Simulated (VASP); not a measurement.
All values below come from PBE GGA, VASP's PBE PAW potentials (set 64) (plane waves; VASP 6.6.1).

Input for VASP

POSCAR:
```
MnSb
5.90580
  0.3566493955  -0.6177349385   0.0000000000
  0.3566493955   0.6177349385   0.0000000000
  0.0000000000   0.0000000000   1.0000000000
Mn Sb
2 2
Cart
  0.0000000000   0.0000000000   0.5000000000
  0.0000000000   0.0000000000   0.0000000000
  0.3566493955   0.2059120580   0.2500000000
  0.3566493955  -0.2059120580   0.7500000000
```

**INCAR**
```
# general
SYSTEM =MnSb
PREC   =Accurate
ENCUT  =400
LREAL  =F
LASPH  =T

# electronic loop
EDIFF  =1E-6
NELM   =100
ALGO   =Normal
LMAXMIX=4

# smearing
ISMEAR =1
SIGMA  =0.1

# functional
GGA    =PE

# spin
ISPIN  =2
MAGMOM =3.6 3.6 0.0 0.0
NUPDOWN=5

# ions
ISIF   =2

# output
LWAVE  =F
LCHARG =F
LORBIT =10
```

**KPOINTS**
```
Regular mesh
0
G
8 8 5
```

POTCAR, in this order: Mn_pv Sb (PBE.64 set). Program: vasp_std.

**Question.** What will the output report for the number of irreducible k-points (NKPTS), number of bands (NBANDS), largest plane-wave count, number of space-group operations, FFT grid (NGX, NGY, NGZ)?

**Answer.** 
* **number of irreducible k-points (NKPTS)**: 30
* **number of bands (NBANDS)**: 26
* **largest plane-wave count**: 1663
* **number of space-group operations**: 24
* **FFT grid (NGX, NGY, NGZ)**: 28 × 28 × 40

The compound is MnSb in the NiAs type structure. The cell was not relaxed at this level. The run is one of a series of settings (NUPDOWN = 5 against the base run), some of them coarse on purpose.
